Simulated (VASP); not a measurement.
These are r2SCAN meta-GGA, VASP's PBE PAW potentials (set 64) (plane waves; VASP) values and carry that method's errors.

VASP ran on this input.

**KPOINTS**
```
Automatic mesh
0
Gamma
9 9 1
0 0 0
```

INCAR:
```
ALGO = Normal
DIPOL = 0.5 0.5 0.5
EDIFF = 1E-6
ENCUT = 400
IDIPOL = 3
ISMEAR = 1
LASPH = .TRUE.
LCHARG = .FALSE.
LDIPOL = .TRUE.
LMAXMIX = 4
LMIXTAU = .TRUE.
LORBIT = 11
LREAL = .FALSE.
LVHAR = .TRUE.
LWAVE = .FALSE.
METAGGA = R2SCAN
NELM = 100
NELMIN = 4
PREC = Normal
SIGMA = 0.1
SYSTEM = Pb(111) slab
```

**POSCAR**
```
Pb(111) slab
1.0
  3.5283122991   0.0000000000   0.0000000000
 -1.7641556455   3.0556081522   0.0000000000
  0.0000000000   0.0000000000  26.6439830718
Pb
4
Cartesian
  0.0000000000   0.0000000000   9.0661792507
  1.7641580817   1.0185350322  11.7573504339
 -0.0000014281   2.0370731200  14.8866326379
  0.0000000000   0.0000000000  17.5778038211
```

POTCAR, in this order: Pb_d (PBE.64 set). Program: vasp_std. Read from the step before: WAVECAR.

Output of the run:

### OUTCAR
```
 ion  position               nearest neighbor table
   1  0.000  0.000  0.340-   2 3.38   2 3.38   2 3.38
   2  0.667  0.333  0.441-   1 3.38   1 3.38   1 3.38   3 3.73   3 3.73   3 3.73
   3  0.333  0.667  0.559-   4 3.38   4 3.38   4 3.38   2 3.73   2 3.73   2 3.73
   4  0.000  0.000  0.660-   3 3.38   3 3.38   3 3.38
  LATTYP: Found a hexagonal cell.
 ALAT       =     3.5283122991
 C/A-ratio  =     7.5514809385
 Subroutine PRICEL returns:
 Original cell was already a primitive cell.
 Subroutine GETGRP returns: Found 12 space group operations
The static configuration has the point symmetry D_3d.
The dynamic configuration has the point symmetry D_3d.
 Subroutine INISYM returns: Found 12 space group operations
 Subroutine IBZKPT returns following result:
 Found     12 irreducible k-points:

 Following reciprocal coordinates:
            Coordinates               Weight
  0.000000  0.000000  0.000000      1.000000
  0.111111  0.000000  0.000000      6.000000
  0.222222  0.000000  0.000000      6.000000
  0.333333  0.000000  0.000000      6.000000
  0.444444  0.000000  0.000000      6.000000
  0.111111  0.111111  0.000000      6.000000
  0.222222  0.111111  0.000000     12.000000
  0.333333  0.111111  0.000000     12.000000
  0.444444  0.111111  0.000000      6.000000
  0.222222  0.222222  0.000000      6.000000
  0.333333  0.222222  0.000000     12.000000
  0.333333  0.333333  0.000000      2.000000
   k-points           NKPTS =     12   k-points in BZ     NKDIM =     12   number of bands    NBANDS=     33
   number of dos      NEDOS =    301   number of ions     NIONS =      4
   total plane-waves  NPLWV =  45360
   dimension x,y,z NGX =    18 NGY =   18 NGZ =  140
   dimension x,y,z NGXF=    36 NGYF=   36 NGZF=  280
   ions per type =               4
   PREC   = normal    normal or accurate (medium, high low for compatibility)
   ISTART =      1    job   : 0-new  1-cont  2-samecut
   ICHARG =      0    charge: 1-file 2-atom 10-const
...
```

**OSZICAR**
```
       N       E                     dE             d eps       ncg     rms          rms(c)
DAV:   1    -0.224786419391E+03   -0.22479E+03   -0.23028E-05   652   0.486E-02    0.136E-03
DAV:   2    -0.224786418321E+03    0.10708E-05   -0.36039E-06   604   0.453E-02    0.881E-04
DAV:   3    -0.224786420047E+03   -0.17263E-05   -0.10709E-06   489   0.171E-02    0.761E-04
DAV:   4    -0.224786419884E+03    0.16238E-06   -0.68399E-07   489   0.118E-02
   1 F= -.22478642E+03 E0= -.22478552E+03  d E =-.270948E-02
```

OUTCAR:
```
------------------------ aborting loop because EDIFF is reached ----------------------------------------
  FORCE on cell =-STRESS in cart. coord.  units (eV):
  Direction    XX          YY          ZZ          XY          YZ          ZX
  --------------------------------------------------------------------------------------
  Total       -0.8326531     -0.8326531     -0.1543969     -0.0000001      0.0000000      0.0000000
  in kB       -4.6441994     -4.6441996     -0.8611628     -0.0000008      0.0000000      0.0000000
  external PRESSURE =      -3.3831872 kB  Pullay stress =       0.0000000 kB
  volume of cell :      287.25
      direct lattice vectors                 reciprocal lattice vectors
     3.528312299  0.000000000  0.000000000     0.283421623  0.163633500  0.000000000
    -1.764155646  3.055608152  0.000000000     0.000000000  0.327267094  0.000000000
     0.000000000  0.000000000 26.643983072     0.000000000  0.000000000  0.037531926
 POSITION                                       TOTAL-FORCE (eV/Angst)
 -----------------------------------------------------------------------------------
      0.00000      0.00000      9.06618        -0.000000     -0.000000     -0.012402
      1.76416      1.01854     11.75735         0.000000     -0.000000      0.033918
     -0.00000      2.03707     14.88663        -0.000000      0.000000     -0.033918
      0.00000      0.00000     17.57780        -0.000000      0.000000      0.012402
 -----------------------------------------------------------------------------------
    total drift:                                0.000000     -0.000000      0.000000
  FREE ENERGIE OF THE ION-ELECTRON SYSTEM (eV)
  ---------------------------------------------------
  free  energy   TOTEN  =      -224.7864198845 eV

  energy  without entropy=     -224.7837104084  energy(sigma->0) =     -224.78551673

 total charge

# of ion       s       p       d       tot
------------------------------------------
    1        1.374   0.756   9.793  11.923
    2        1.390   0.758   9.796  11.943
    3        1.390   0.758   9.796  11.943
    4        1.374   0.756   9.793  11.923
--------------------------------------------------
tot          5.528   3.028  39.177  47.733
```
(Selected blocks of OUTCAR.)

This is a static run at fixed atoms and cell. Its electronic loop converged, but the geometry is not fully relaxed: forces of up to 0.034 eV/Å remain.

The cell is a thin slab with vacuum, built from Pb (fcc): (111) face.
